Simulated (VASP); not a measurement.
A convergence study with VASP on EuS (rock salt): one setting is varied, all else stays as given below, so the limit is that of these other settings. The cell's lengths are 1 % over those of the tabulated start and one atom is moved, so it is off equilibrium.

```xyz
2
Lattice="0.0000 3.0149 3.0149 3.0149 0.0000 3.0149 3.0149 3.0149 0.0000" Properties=species:S:1:pos:R:3 pbc="T T T"
Eu     0.0000     0.0000     0.0000
S      3.0754     3.0149     3.0149
```

All values below come from PBE GGA, VASP's PBE PAW potentials (set 64) (plane waves; VASP 6.6.1). The tightest run used: 1000 eV cut-off, 9×9×9 Γ-centred mesh, Gaussian smearing of 0.050 eV, potentials Eu_2 S.

The 4f electrons are frozen in the core of the lanthanide potential, so 4f levels, which can set the real gap, and their magnetism are missing. Gaps are read on the run's mesh, which can miss a band edge.

### Question
The settings run are ENCUT = 150; ENCUT = 200; ENCUT = 250; ENCUT = 300; ENCUT = 350; ENCUT = 400; ENCUT = 450; ENCUT = 500; ENCUT = 550; ENCUT = 600; ENCUT = 650; ENCUT = 700; ENCUT = 750; ENCUT = 800; ENCUT = 850; ENCUT = 1000. From which on does the energy per atom stay within 0.01 eV/atom of the tightest run?

### Answer
From ENCUT = 250 on: it is off by 0.0020 there and by no more than 0.01 in any finer run, while ENCUT = 200 is off by 0.0128.
| setting | E (eV/atom) | pressure (GPa) | gap on the mesh (eV) | plane waves | difference judged (eV/atom) |
|---|---|---|---|---|---|
| ENCUT = 150 | -5.2826 | -11.87 | 2.291 | 259 | 0.0091 |
| ENCUT = 200 | -5.2789 | -6.20 | 2.250 | 361 | 0.0128 |
| ENCUT = 250 | -5.2897 | -4.34 | 2.253 | 531 | 0.0020 |
| ENCUT = 300 | -5.2908 | -3.82 | 2.248 | 656 | 0.0009 |
| ENCUT = 350 | -5.2913 | -3.71 | 2.246 | 869 | 0.0004 |
| ENCUT = 400 | -5.2913 | -3.72 | 2.246 | 1018 | 0.0004 |
| ENCUT = 450 | -5.2914 | -3.74 | 2.246 | 1243 | 0.0003 |
| ENCUT = 500 | -5.2915 | -3.74 | 2.246 | 1411 | 0.0002 |
| ENCUT = 550 | -5.2916 | -3.72 | 2.246 | 1639 | 0.0001 |
| ENCUT = 600 | -5.2916 | -3.72 | 2.246 | 1853 | 0.0001 |
| ENCUT = 650 | -5.2917 | -3.71 | 2.246 | 2085 | 0.0000 |
| ENCUT = 700 | -5.2917 | -3.71 | 2.246 | 2316 | 0.0000 |
| ENCUT = 750 | -5.2917 | -3.72 | 2.246 | 2637 | 0.0000 |
| ENCUT = 800 | -5.2917 | -3.72 | 2.246 | 2838 | 0.0000 |
| ENCUT = 850 | -5.2917 | -3.72 | 2.246 | 3119 | 0.0000 |
| ENCUT = 1000 | -5.2917 | -3.71 | 2.246 | 3965 | 0.0000 |

Left out are rungs that failed or repeat a setting and relaxations that didn't move; long series are thinned to 24 rows.

The compound is EuS in the rock salt structure. The cell was not relaxed at this level, it is distorted from the ideal structure.
